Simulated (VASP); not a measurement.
OSZICAR of a VASP run on NbC (rock salt):

OSZICAR:
```
       N       E                     dE             d eps       ncg     rms          rms(c)
DAV:   1     0.151845834703E+03    0.15185E+03   -0.92363E+03  2496   0.142E+03
DAV:   2    -0.109750089568E+02   -0.16282E+03   -0.15651E+03  2856   0.497E+02
DAV:   3    -0.200207516805E+02   -0.90457E+01   -0.86907E+01  3712   0.934E+01
DAV:   4    -0.204981992720E+02   -0.47745E+00   -0.47557E+00  3636   0.219E+01
DAV:   5    -0.205190967465E+02   -0.20897E-01   -0.20836E-01  3972   0.389E+00    0.132E+01
DAV:   6    -0.166714544034E+02    0.38476E+01   -0.21672E+01  3784   0.395E+01    0.403E+00
DAV:   7    -0.164982155685E+02    0.17324E+00   -0.10253E+00  3712   0.107E+01    0.230E+00
DAV:   8    -0.165012403492E+02   -0.30248E-02   -0.12106E-01  3248   0.390E+00    0.844E-01
DAV:   9    -0.164976938854E+02    0.35465E-02   -0.18469E-02  3492   0.121E+00    0.259E-01
DAV:  10    -0.164982695246E+02   -0.57564E-03   -0.14300E-03  3556   0.438E-01    0.130E-01
DAV:  11    -0.164981588785E+02    0.11065E-03   -0.53183E-04  3188   0.174E-01    0.235E-02
DAV:  12    -0.164981614884E+02   -0.26099E-05   -0.31712E-05  3756   0.682E-02    0.526E-03
DAV:  13    -0.164981609188E+02    0.56954E-06   -0.12110E-06  3932   0.129E-02    0.374E-03
DAV:  14    -0.164981608904E+02    0.28396E-07   -0.17942E-07  2172   0.698E-03
   1 F= -.16498161E+02 E0= -.16497885E+02  d E =-.827301E-03
```

**Question.** Which electronic solver shows in the log?

**Answer.** It is blocked Davidson (ALGO = Normal, or the opening steps of other solvers). The INCAR had ALGO = Normal.

**Question.** Can the final energy be trusted as converged?

**Answer.** Self-consistency was reached. It stopped with EDIFF = 1E-7, NELM = 100 (optB88-vdW, plane waves, VASP's PBE PAW potentials (set 64)).

The compound is NbC in the rock salt structure. It was relaxed first. The electron count is odd and the run is not spin-polarised, which forces a metal.
